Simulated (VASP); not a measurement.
# Mo2C (P6_3/mmc) in VASP: notebook

The runs below take Mo2C through single point, relaxation of cell and atoms, with PBE.

All numbers are computed with VASP 6.6.1; they aren't measurements. Logs are shortened: lines on timing, memory, paths and dates and some standing lists are left out, and cuts for length are marked.

## Step 1: The cell of the first run

It takes space group P6_3/mmc (No. 194, hexagonal). The conventional cell has a = 4.152 Å, b = 4.152 Å, c = 6.712 Å, α = 90.00°, β = 90.00°, γ = 120.00°. Mo (site symmetry -6m2) has 2 C at 1.68 Å within 2.2 Å. Mo (site symmetry -6m2) has 3 Mo at 2.40 Å and 6 C at 2.93 Å within 3.2 Å. Within 2.2 Å of C (site symmetry -3m) lie 2 Mo at 1.68 Å.

## Step 2: Single point, PBE

Contents of INCAR:

```
SYSTEM = Mo2C
ALGO = Normal
EDIFF = 1E-6
ENCUT = 600
GGA = PE
GGA_COMPAT = .FALSE.
ISIF = 2
ISMEAR = 0
LASPH = .TRUE.
LCHARG = .FALSE.
LREAL = .FALSE.
LWAVE = .FALSE.
NBANDS = 41
NELM = 120
PREC = Accurate
SIGMA = 0.1
```

Contents of KPOINTS:

```
k-points
0
G
  6 6 4
  0 0 0
```

Contents of POSCAR:

```
Mo2C
1.0
    4.1519348300      0.0000000000      0.0000000000
   -2.0759674200      3.5956810400      0.0000000000
    0.0000000000      0.0000000000      6.7115329000
Mo C
4 2
Direct
    0.0000000000      0.0000000000      0.2500000000
    0.0000000000      0.0000000000      0.7500000000
    0.3333333300      0.6666666700      0.7500000000
    0.6666666700      0.3333333300      0.2500000000
    0.0000000000      0.0000000000      0.0000000000
    0.0000000000      0.0000000000      0.5000000000
```

Potentials or basis: VASP PAW PBE potentials, release 64 (Mo_sv, C).

The run is started by

```bash
$ cat potpaw_PBE.64/Mo_sv/POTCAR potpaw_PBE.64/C/POTCAR > POTCAR
$ mpirun -np 1 vasp_std > vasp.out
```

OUTCAR:

```text
SYSTEM = Mo2C
   EDIFF = 1E-6
   ENCUT = 600
   GGA = PE
   ISIF = 2
   ISMEAR = 0
   LASPH = .TRUE.
   LREAL = .FALSE.
   NELM = 120
   PREC = Accurate

 ion  position               nearest neighbor table
   1  0.000  0.000  0.250-   5 1.68   6 1.68   4 2.40   4 2.40   4 2.40   2 3.36   2 3.36
   2  0.000  0.000  0.750-   5 1.68   6 1.68   3 2.40   3 2.40   3 2.40   1 3.36   1 3.36
   3  0.333  0.667  0.750-   2 2.40   2 2.40   2 2.40
   4  0.667  0.333  0.250-   1 2.40   1 2.40   1 2.40
   5  0.000  0.000  0.000-   1 1.68   2 1.68
   6  0.000  0.000  0.500-   1 1.68   2 1.68

  LATTYP: Found a hexagonal cell.
 ALAT       =     4.1519348300
 C/A-ratio  =     1.6164832000

  Lattice vectors:

 A1 = (   4.1519348300,   0.0000000000,   0.0000000000)
 A2 = (  -2.0759674200,   3.5956810400,   0.0000000000)
 A3 = (   0.0000000000,   0.0000000000,   6.7115329000)

Analysis of symmetry for initial positions (statically):
=====================================================================
 Subroutine PRICEL returns:
 Original cell was already a primitive cell.

 Routine SETGRP: Setting up the symmetry group for a
 hexagonal supercell.

 Subroutine GETGRP returns: Found 24 space group operations
 (whereof 12 operations were pure point group operations)
 out of a pool of 24 trial point group operations.

The static configuration has the point symmetry D_3d.
 The point group associated with its full space group is D_6h.

Analysis of symmetry for dynamics (positions and initial velocities):
=====================================================================
 Subroutine PRICEL returns:
 Original cell was already a primitive cell.

 Routine SETGRP: Setting up the symmetry group for a
 hexagonal supercell.

 Subroutine GETGRP returns: Found 24 space group operations
 (whereof 12 operations were pure point group operations)
 out of a pool of 24 trial point group operations.

The dynamic configuration has the point symmetry D_3d.
 The point group associated with its full space group is D_6h.

 Subroutine INISYM returns: Found 24 space group operations
 (whereof 12 operations are pure point group operations),
 and found     1 'primitive' translations

----------------------------------------------------------------------------------------

                                     Primitive cell

  volume of cell :     100.1967

  direct lattice vectors                    reciprocal lattice vectors
     4.151934830  0.000000000  0.000000000     0.240851565  0.139055716  0.000000000
    -2.075967420  3.595681040  0.000000000     0.000000000  0.278111431  0.000000000
     0.000000000  0.000000000  6.711532900     0.000000000  0.000000000  0.148997258

  length of vectors
     4.151934830  4.151934835  6.711532900     0.278111431  0.278111431  0.148997258

  position of ions in fractional coordinates (direct lattice)
     0.000000000  0.000000000  0.250000000
     0.000000000  0.000000000  0.750000000
     0.333333330  0.666666670  0.750000000
     0.666666670  0.333333330  0.250000000
     0.000000000  0.000000000  0.000000000
     0.000000000  0.000000000  0.500000000

  ion indices of the primitive-cell ions
   primitive index   ion index
                 1           1
                 2           2
                 3           3
                 4           4
                 5           5
                 6           6

----------------------------------------------------------------------------------------

 KPOINTS: k-points

Automatic generation of k-mesh.
 Grid dimensions read from file:
 generate k-points for:    6    6    4

 Generating k-lattice:

  Cartesian coordinates                     Fractional coordinates (reciprocal lattice)
     0.040141927  0.023175953  0.000000000     0.166666667 -0.000000000  0.000000000
     0.000000000  0.046351905  0.000000000     0.000000000  0.166666667  0.000000000
     0.000000000  0.000000000  0.037249315     0.000000000  0.000000000  0.250000000

  Length of vectors
     0.046351905  0.046351905  0.037249315

  Shift w.r.t. Gamma in fractional coordinates (k-lattice)
     0.000000000  0.000000000  0.000000000

 Subroutine IBZKPT returns following result:
 ===========================================

 Found     21 irreducible k-points:

 Following reciprocal coordinates:
            Coordinates               Weight
  0.000000  0.000000  0.000000      1.000000
  0.166667  0.000000  0.000000      6.000000
  0.333333  0.000000  0.000000      6.000000
  0.500000  0.000000  0.000000      3.000000
  0.166667  0.166667  0.000000      6.000000
  0.333333  0.166667  0.000000     12.000000
[... 13 lines left out ...]
  0.333333  0.166667  0.500000     12.000000
  0.333333  0.333333  0.500000      2.000000
   k-points           NKPTS =     21   k-points in BZ     NKDIM =     21   number of bands    NBANDS=     41
   number of dos      NEDOS =    301   number of ions     NIONS =      6
   total plane-waves  NPLWV =  69984
   dimension x,y,z NGX =    36 NGY =   36 NGZ =   54
   dimension x,y,z NGXF=    72 NGYF=   72 NGZF=  108
   ions per type =               4   2
   NGX,Y,Z   is equivalent  to a cutoff of  14.41, 14.41, 13.38 a.u.
   NGXF,Y,Z  is equivalent  to a cutoff of  28.83, 28.83, 26.75 a.u.
 SYSTEM =  Mo2C
   PREC   = accura    normal or accurate (medium, high low for compatibility)
   ISTART =      0    job   : 0-new  1-cont  2-samecut
   ICHARG =      2    charge: 1-file 2-atom 10-const
   ISPIN  =      1    spin polarized calculation?
   LNONCOLLINEAR =      F non collinear calculations
   LSORBIT =      F    spin-orbit coupling
   LASPH  =      T    aspherical Exc in radial PAW
   ENCUT  =  600.0 eV  44.10 Ry    6.64 a.u.   8.29  8.29 13.40*2*pi/ulx,y,z
   NELM   =    120;   NELMIN=  2; NELMDL= -5     # of ELM steps
   EDIFF  = 0.1E-05   stopping-criterion for ELM
   LREAL  =      F    real-space projection
   EDIFFG = 0.1E-04   stopping-criterion for IOM
   NSW    =      0    number of steps for IOM
   IBRION =     -1    ionic relax: 0-MD 1-quasi-New 2-CG
   NFREE  =      0    steps in history (QN), initial steepest desc. (CG)
   ISIF   =      2    stress and relaxation
   ISYM   =      2    0-nonsym 1-usesym 2-fastsym
   POTIM  = 0.5000    time-step for ionic-motion
   TEBEG  =    0.0;   TEEND  =   0.0 temperature during run
   PSTRESS=    0.0 pullay stress
   NELECT =      64.0000    total number of electrons
   NUPDOWN=      -1.0000    fix difference up-down
   EMIN   =  10.00;   EMAX   =-10.00  energy-range for DOS
   EFERMI =   0.00;   METHOD = LEGACY
   ISMEAR =     0;   SIGMA  =   0.10  broadening in eV -4-tet -1-fermi 0-gaus
   EFERMI_NEDOS =   21; number of points for ismear=-14 and -15
   IALGO  =     38    algorithm
   IMIX   =      4    mixing-type and parameters
     AMIX     =   0.40;   BMIX     =  1.00
     AMIX_MAG =   1.60;   BMIX_MAG =  1.00
  volume/ion in A,a.u.               =      16.70       112.69
  Fermi-wavevector in a.u.,A,eV,Ry     =   1.409885  2.664296 27.045330  1.987776
  Thomas-Fermi vector in A             =   2.531895
   LORBIT       =      0    0 simple, 1 ext, 2 COOP (PROOUT), +10 PAW based schemes
   GGA     = PE    functional components
   LHFCALC =     F    Hartree Fock is set to
   AEXX    =    0.0000 exact exchange contribution
   IVDW    =     0    specifies the selected vdW correction
   LEPSILON=     F    determine dielectric tensor
   LRPA    =     F    only Hartree local field effects (RPA)
 non-spin polarized calculation
 Gauss-broadening in eV      SIGMA  =   0.10
  energy-cutoff  :      600.00
  volume of cell :      100.20
 maximum number of plane-waves:      3366
 NGX is ok and might be reduce to    36
   NGX = 17   NGY = 17   NGZ = 27

 number of electron      63.9999998 magnetization

 Free energy of the ion-electron system (eV)
  ---------------------------------------------------
  ext. energy  EPLUGINS =         0.00000000
  ---------------------------------------------------
  free energy    TOTEN  =       -41.93100394 eV

  energy without entropy =      -41.88795281  energy(sigma->0) =      -41.90947837

 E-fermi :   7.9999     XC(G=0): -11.1497

 val. band max:        7.9939283666   @ k =   0.3333   0.3333   0.5000
 cond. band min:       8.0263126039   @ k =   0.1667   0.1667   0.0000
 fundamental gap:      0.0323842372
 Fermi energy:         7.9999029821

 k-point     1 :       0.0000    0.0000    0.0000
  band No.  band energies     occupation
      1     -53.1694      2.00000
      2     -53.1676      2.00000
      3     -52.4141      2.00000
      4     -52.4128      2.00000
      5     -28.2096      2.00000
      6     -28.1057      2.00000
[... 33 lines left out ...]
     40       8.8876      0.00000
     41       9.4472      0.00000

 k-point     2 :       0.1667    0.0000    0.0000
  band No.  band energies     occupation
      1     -53.1368      2.00000
      2     -53.1352      2.00000
      3     -52.4500      2.00000
      4     -52.4489      2.00000
      5     -28.1938      2.00000
      6     -28.0920      2.00000
[... 33 lines left out ...]
     40       9.4172      0.00000
     41       9.4415      0.00000

 k-point     3 :       0.3333    0.0000    0.0000
  band No.  band energies     occupation
      1     -53.0584      2.00000
      2     -53.0574      2.00000
      3     -52.5349      2.00000
      4     -52.5340      2.00000
      5     -28.1607      2.00000
      6     -28.0634      2.00000
[... 33 lines left out ...]
     40      10.3786      0.00000
     41      10.6270      0.00000

 k-point     4 :       0.5000    0.0000    0.0000
  band No.  band energies     occupation
      1     -53.0075      2.00000
      2     -53.0073      2.00000
      3     -52.5888      2.00000
      4     -52.5881      2.00000
      5     -28.1433      2.00000
      6     -28.0482      2.00000
[... 693 lines left out ...]
     40       9.9070      0.00000
     41      11.9627      0.00000

 k-point    20 :       0.3333    0.1667    0.5000
  band No.  band energies     occupation
      1     -53.0074      2.00000
      2     -53.0074      2.00000
      3     -52.5884      2.00000
      4     -52.5884      2.00000
      5     -28.0962      2.00000
      6     -28.0962      2.00000
[... 33 lines left out ...]
     40      10.6831      0.00000
     41      11.5110      0.00000

 k-point    21 :       0.3333    0.3333    0.5000
  band No.  band energies     occupation
      1     -52.9765      2.00000
      2     -52.9765      2.00000
      3     -52.6211      2.00000
      4     -52.6211      2.00000
      5     -28.0879      2.00000
      6     -28.0879      2.00000
[... 33 lines left out ...]
     40      10.5233      0.00000
     41      11.0515      0.00000

------------------------ aborting loop because EDIFF is reached ----------------------------------------

  FORCE on cell =-STRESS in cart. coord.  units (eV):
  Direction    XX          YY          ZZ          XY          YZ          ZX
  --------------------------------------------------------------------------------------
  -------------------------------------------------------------------------------------
  Total        7.5029119      7.5029119     75.0082380     -0.0000000      0.0000000      0.0000000
  in kB      119.9739660    119.9739661   1199.4057723     -0.0000002      0.0000000      0.0000000
  external PRESSURE =     479.7845681 kB  Pullay stress =       0.0000000 kB

 VOLUME and BASIS-vectors are now :
 -----------------------------------------------------------------------------
  energy-cutoff  :      600.00
  volume of cell :      100.20
      direct lattice vectors                 reciprocal lattice vectors
     4.151934830  0.000000000  0.000000000     0.240851565  0.139055716  0.000000000
    -2.075967420  3.595681040  0.000000000     0.000000000  0.278111431  0.000000000
     0.000000000  0.000000000  6.711532900     0.000000000  0.000000000  0.148997258

 POSITION                                       TOTAL-FORCE (eV/Angst)
 -----------------------------------------------------------------------------------
      0.00000      0.00000      1.67788        -0.000000      0.000000      0.000000
      0.00000      0.00000      5.03365        -0.000000      0.000000      0.000000
     -0.00000      2.39712      5.03365        -0.000000     -0.000000      0.000000
      2.07597      1.19856      1.67788         0.000000      0.000000     -0.000000
      0.00000      0.00000      0.00000        -0.000000      0.000000      0.000000
      0.00000      0.00000      3.35577        -0.000000      0.000000      0.000000
 -----------------------------------------------------------------------------------
    total drift:                               -0.000000      0.000000      0.000000

  FREE ENERGIE OF THE ION-ELECTRON SYSTEM (eV)
  ---------------------------------------------------
  free  energy   TOTEN  =       -41.9310039386 eV

  energy  without entropy=      -41.8879528068  energy(sigma->0) =      -41.90947837
```

Wall time 50 s (1 thread of AMD EPYC 9R45 (Zen 5), shared host); peak memory 0.25 GiB.

Results:

```
Free energy            : -41.9310 eV
Pressure               : 48.0 GPa
Band gap on the k mesh : zero (band 32 reaches 8.28 eV, above the bottom of band 33 at 7.51 eV)
```

Stress tensor (GPa, compression positive):
```
 12.00   0.00   0.00
  0.00  12.00   0.00
  0.00   0.00 119.94
```

Levels at points of the mesh, in eV from the Fermi level:
```tsv
k point	band 28	band 29	band 30	band 31	band 32	band 33	band 34	band 35	band 36	band 37
(0.00, 0.00, 0.00)	-0.99	-0.99	-0.59	-0.31	-0.31	-0.31	-0.31	0.51	0.51	0.71
(0.50, 0.00, 0.00)	-2.10	-2.07	-1.62	-1.27	-0.70	-0.12	0.49	0.88	1.28	2.30
(0.00, 0.00, 0.50)	-0.80	-0.80	-0.80	-0.49	-0.49	-0.49	-0.49	0.25	0.25	0.34
(0.50, 0.00, 0.50)	-2.64	-1.16	-1.16	0.28	0.28	0.66	0.66	0.80	0.80	0.89
```

## Step 3: Single point, PBE

This run uses another cell than the first one, of 20.22 Å³/atom, 1.211 times its volume.

Contents of INCAR:

```
SYSTEM = Mo2C
PREC = Accurate
ENCUT = 600
EDIFF = 1E-6
ISMEAR = 0
SIGMA = 0.1
LREAL = .False.
LASPH = .True.
NELM = 120
ALGO = Normal
ISIF = 2
LWAVE = .False.
LCHARG = .False.
GGA = PE
NBANDS = 41
GGA_COMPAT = .False.
```

Contents of KPOINTS:

```
Automatic mesh
0
Gamma
  6 6 4
  0 0 0
```

Contents of POSCAR:

```
Mo2C
1.0
    4.1431231320      0.0000000029      0.0000000000
   -2.0715615685      3.5880498819      0.0000000000
    0.0000000000      0.0000000000      8.1619283109
Mo C
4 2
Direct
    0.0000000000      0.0000000000      0.2500000000
    0.0000000000      0.0000000000      0.7500000000
    0.3333333333      0.6666666667      0.7500000000
    0.6666666667      0.3333333333      0.2500000000
    0.0000000000      0.0000000000      0.0000000000
    0.0000000000      0.0000000000      0.5000000000
```

Potentials or basis: VASP PAW PBE potentials, release 64 (Mo_sv, C).

The run is started by

```bash
$ cat potpaw_PBE.64/Mo_sv/POTCAR potpaw_PBE.64/C/POTCAR > POTCAR
$ mpirun -np 1 vasp_std > vasp.out
```

It took 73 s on 1 thread of AMD EPYC 9R45 (Zen 5), shared host; peak memory 0.3 GiB.

Results (log left out):

* Free energy: -48.8573 eV
* Pressure: 0.5 GPa
* Band gap on the k mesh: zero (band 32 reaches 5.65 eV, above the bottom of band 33 at 5.35 eV)

Levels at points of the mesh, in eV from the Fermi level:
```
           k point  band 30  band 31  band 32  band 33  band 34  band 35
(0.00, 0.00, 0.00)    -0.24    -0.24    -0.19    -0.16    -0.16    -0.03
(0.50, 0.00, 0.00)    -1.37    -0.91    -0.48     0.05     0.84     0.89
(0.00, 0.00, 0.50)    -0.68    -0.22    -0.22    -0.22    -0.22     0.35
(0.50, 0.00, 0.50)    -1.42    -0.08    -0.08     0.46     0.46     0.95
```

## Step 4: Relaxation of cell and atoms, PBE

Contents of INCAR:

```
SYSTEM = Mo2C
ALGO     = Normal         ! electronic algorithm
EDIFF    = 1E-7           ! SCF threshold, eV
EDIFFG   = -0.04          ! ionic threshold
ENCUT    = 600            ! plane-wave cutoff, eV
GGA      = PE             ! functional
GGA_COMPAT= .False.      
IBRION   = 2              ! ionic algorithm
ISIF     = 3              ! what is computed and relaxed
ISMEAR   = 0              ! smearing method
LASPH    = .True.         ! aspherical terms in the spheres
LCHARG   = .False.        ! write CHGCAR
LREAL    = .False.        ! projectors in reciprocal space
LWAVE    = .False.        ! write WAVECAR
NELM     = 120            ! most SCF steps
NELMIN   = 4            
NSW      = 90             ! ionic steps
PREC     = Accurate       ! precision mode
SIGMA    = 0.1            ! smearing width, eV
```

Contents of KPOINTS:

```
k-points
0
Gamma
  6 6 4
  0 0 0
```

Contents of POSCAR:

```
Mo2C
1.0
    4.1519348300      0.0000000000      0.0000000000
   -2.0759674200      3.5956810400      0.0000000000
    0.0000000000      0.0000000000      6.7115329000
Mo C
4 2
Direct
    0.0000000000      0.0000000000      0.2500000000
    0.0000000000      0.0000000000      0.7500000000
    0.3333333300      0.6666666700      0.7500000000
    0.6666666700      0.3333333300      0.2500000000
    0.0000000000      0.0000000000      0.0000000000
    0.0000000000      0.0000000000      0.5000000000
```

The run is started by

```bash
$ cat potpaw_PBE.64/Mo_sv/POTCAR potpaw_PBE.64/C/POTCAR > POTCAR
$ mpirun -np 1 vasp_std > vasp.out
```

Wall time 5.7 min (1 thread of AMD EPYC 9R45 (Zen 5), shared host); peak memory 0.27 GiB.

The run converged. Its results:

```yaml
Free_energy: -48.8395 eV
Relaxed_volume: 20.32 Å³/atom
Relaxed_cell: a = 4.151 Å, b = 4.151 Å, c = 8.170 Å, α = 90.00°, β = 90.00°, γ = 120.00°
Space_group_after_relaxing_to_0.05_Å: P6_3/mmc (No. 194)
Energy_gained_by_relaxing: 1151.4 meV/atom
Ionic_steps: 7
Pressure_after_relaxing: -0.1 GPa
Band_gap_on_the_k_mesh: zero (band 32 reaches 5.61 eV, above the bottom of band 33 at 5.30 eV)
```

Stress tensor (GPa, compression positive):
```
-0.05  0.00  0.00
 0.00 -0.05  0.00
 0.00  0.00 -0.30
```

The path:
```
step  energy change (eV)  largest force (eV/Å)  pressure (GPa)  volume (Å³)
   1              0.0000                0.0000           47.97       100.20
   2              1.1398                0.0000          -19.21       180.58
   3             -6.6865                0.0000           -7.54       130.73
   4             -6.8032                0.0000           -4.48       127.51
   5             -6.8136                0.0000           -3.20       126.30
   6             -6.8908                0.0000            1.40       120.09
   7             -6.9085                0.0000           -0.13       121.89
```

Final structure:
```
CELL_PARAMETERS angstrom
4.15057 0.00000 0.00000
-2.07528 3.59450 0.00000
0.00000 0.00000 8.17007
ATOMIC_POSITIONS crystal
Mo 0.00000 0.00000 0.25000
Mo 0.00000 0.00000 0.75000
Mo 0.33333 0.66667 0.75000
Mo 0.66667 0.33333 0.25000
C 0.00000 0.00000 0.00000
C 0.00000 0.00000 0.50000
```

Levels at points of the mesh, in eV from the Fermi level:
| k point | band 29 | band 30 | band 31 | band 32 | band 33 | band 34 | band 35 | band 36 |
| --- | --- | --- | --- | --- | --- | --- | --- | --- |
| (0.00, 0.00, 0.00) | -0.66 | -0.24 | -0.24 | -0.19 | -0.17 | -0.17 | -0.03 | 0.84 |
| (0.50, 0.00, 0.00) | -1.49 | -1.38 | -0.91 | -0.47 | 0.05 | 0.83 | 0.88 | 1.47 |
| (0.00, 0.00, 0.50) | -0.68 | -0.68 | -0.23 | -0.23 | -0.23 | -0.23 | 0.34 | 0.34 |
| (0.50, 0.00, 0.50) | -1.43 | -1.43 | -0.08 | -0.08 | 0.45 | 0.45 | 0.95 | 0.95 |

Caveat: the volume moved by over 15 % at a fixed basis, so the end points are rough.

(Continued in part 2 of 2.)
